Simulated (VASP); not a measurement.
Given:

```
HfO2
1.0
    0.00000     2.44241     2.44241
    2.44241     0.00000     2.44241
    2.44241     2.44241     0.00000
Hf O
1 2
Direct
  0.00000   0.00000   0.00000
  0.25000   0.25000   0.25000
  0.75000   0.75000   0.75000
```

Calculation: r2SCAN meta-GGA, VASP's PBE PAW potentials (set 64) (plane waves; VASP 6.6.1). Settings: 620 eV cut-off, 8×8×8 Γ-centred mesh, Gaussian smearing of 0.050 eV, potentials Hf_pv O.

Energy and stress use the plane-wave basis of the starting cell.

**Question.** The ions, cell shape and volume at an external pressure of 45.0 GPa are relaxed. Give the cell that the relaxation ends in.

**Answer.** 
```
HfO2
1.0
    0.00000     2.41383     2.41383
    2.41383     0.00000     2.41383
    2.41383     2.41383     0.00000
Hf O
1 2
Direct
  0.00000   0.00000   0.00000
  0.25000   0.25000   0.25000
  0.75000   0.75000   0.75000
```
Space group Fm-3m (225), at a tolerance of 0.03 Å.

**Question.** How do energy and volume change from the first to the last step?

**Answer.** The energy (σ→0) changes by +78.1 meV/atom and the volume by -3.5 %, in 4 ionic steps.

```json
[
 {"step": "1", "E(σ→0) (eV)": "-68.3188", "max force (eV/Å)": "0.000", "pressure (GPa)": "29.92", "volume (Å³)": "29.14"},
 {"step": "2", "E(σ→0) (eV)": "-66.9087", "max force (eV/Å)": "0.000", "pressure (GPa)": "100.24", "volume (Å³)": "25.45"},
 {"step": "3", "E(σ→0) (eV)": "-68.0933", "max force (eV/Å)": "0.000", "pressure (GPa)": "44.44", "volume (Å³)": "28.16"},
 {"step": "4", "E(σ→0) (eV)": "-68.0845", "max force (eV/Å)": "0.000", "pressure (GPa)": "44.99", "volume (Å³)": "28.13"}
]
```

The compound is HfO2 in the fluorite structure, the high-temperature cubic form, which is unstable at 0 K; the monoclinic form is the stable one at ambient pressure, and a dense orthorhombic (cotunnite-type) form at high pressure. This run relaxes it under an external pressure of 45 GPa. Symmetry was kept, so distortions that lower it aren't found.
